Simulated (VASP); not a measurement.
Wanted: the native input for a VASP 6.6.1 run.

```yaml
Task: single point
Functional: PBEsol
Potentials_or_basis: VASP PAW PBE potentials, release 64 (Re, Se)
Cutoff: 520 eV
k_mesh: 5 × 5 × 5
Occupations: gaussian, width 0.05 eV
Spin: collinear spin, antiferromagnetic start
Starting_moments: "[1.0, -1.0, 0.0, 0.0, 0.0, 0.0] μB"
Supercell_matrix: "[0, 1, 1, 1, 0, 1, 1, 1, 0]"
Further_INCAR_settings: ALGO = Fast; EDIFF = 1e-06
```

The structure of ReSe2 lies in POSCAR:

```
ReSe2
1.0
   -1.8603802100      3.2222730500      6.0023587900
    3.7207604200      0.0000000000      6.0023587900
    1.8603802100      3.2222730500      0.0000000000
Re Se
2 4
Direct
    0.0000000000      0.0000000000      0.0000000000
    0.5000000000      0.5000000000      0.5000000000
    0.2926666667      0.9593333333      0.3740000000
    0.7926666667      0.4593333333      0.8740000000
    0.2073333333      0.5406666667      0.1260000000
    0.7073333333      0.0406666667      0.6260000000
```

The cell comes from a database or a generator and needn't be the stable form of this composition.

These files were run (other wordings do the same):

INCAR

```
SYSTEM = ReSe2
PREC     = Accurate       ! precision mode
ENCUT    = 520            ! plane-wave cutoff, eV
EDIFF    = 1E-6           ! SCF threshold, eV
ISMEAR   = 0              ! smearing method
SIGMA    = 0.05           ! smearing width, eV
LREAL    = .FALSE.        ! projectors in reciprocal space
LASPH    = .TRUE.         ! aspherical terms in the spheres
NELM     = 60             ! most SCF steps
ALGO     = Fast           ! electronic algorithm
ISIF     = 2              ! what is computed and relaxed
LWAVE    = .FALSE.        ! write WAVECAR
LCHARG   = .FALSE.        ! write CHGCAR
ISPIN    = 2              ! spin polarisation
MAGMOM   = 1 -1 0 0 0 0   ! initial moments
LORBIT   = 11             ! projections on sites
LMAXMIX  = 4              ! l up to which the mixer works
GGA      = PS             ! functional
```

KPOINTS

```
Automatic mesh
0
G
  5 5 5
  0 0 0
```

Potentials or basis: VASP PAW PBE potentials, release 64 (Re, Se).

Launch:

```sh
$ cat potpaw_PBE.64/Re/POTCAR potpaw_PBE.64/Se/POTCAR > POTCAR
$ mpirun -np 1 vasp_std > vasp.out
```

It gave:

| Item | Value |
| --- | --- |
| Pressure | -11.8 GPa |
| Largest force | 1.009 eV/Å |
| Band gap on the k mesh | none (metal or under the smearing width) |
| Net moment | 0.00 μB per cell |
| Site moments | Re +1.56, -1.56; Se +0.00, -0.00 μB |
| Valence electrons inside the program's atomic spheres | Re 5.51; Se 3.77 |

Caveat: the PAW data sets were made with another functional, which shifts forces and pressure a little.

Run time: 10 min on 1 thread of Intel(R) Xeon(R) 6975P-C (Granite Rapids) (shared host), peak memory 0.48 GiB.
